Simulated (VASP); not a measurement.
Elastic constants (GPa) of a crystal from r2SCAN meta-GGA, VASP's PBE PAW potentials (set 64) (VASP):

|  | xx | yy | zz | yz | xz | xy |
|---|---|---|---|---|---|---|
| xx | 24.1 | 2.3 | 2.3 | 0.0 | 0.0 | 0.0 |
| yy | 2.3 | 24.1 | 2.3 | 0.0 | 0.0 | 0.0 |
| zz | 2.3 | 2.3 | 24.1 | 0.0 | 0.0 | 0.0 |
| yz | 0.0 | 0.0 | 0.0 | 2.2 | 0.0 | 0.0 |
| xz | 0.0 | 0.0 | 0.0 | 0.0 | 2.2 | 0.0 |
| xy | 0.0 | 0.0 | 0.0 | 0.0 | 0.0 | 2.2 |

Work out the Voigt, Reuss and Hill moduli, Young's modulus and Poisson's ratio.

All eigenvalues are positive (smallest 2.2 GPa), so the crystal is elastically stable (against small uniform strains). K_V = (C11+C22+C33+2(C12+C13+C23))/9 = (72.3 + 2×6.9)/9 = 9.6 GPa; G_V = (72.3 − 6.9 + 3×6.6)/15 = 5.7 GPa. From the compliances, K_R = 9.6 GPa and G_R = 3.2 GPa. Hill: K = 9.6 GPa, G = 4.5 GPa, E = 9KG/(3K+G) = 11.6 GPa, ν = (3K−2G)/(2(3K+G)) = 0.298. K/G = 2.15, above Pugh's 1.75; universal anisotropy A^U = 3.79.

With a density of 3.65 g/cm³, what are the mean sound speeds?

v_l = √((K+4G/3)/ρ) = 2.06 km/s and v_t = √(G/ρ) = 1.11 km/s. The crystal is CsI (space group Fm-3m), cubic.

This is the rock-salt form, from a computed database; CsI at ambient conditions has the CsCl structure (Pm-3m), so these constants aren't those of ordinary CsI. It was relaxed first.
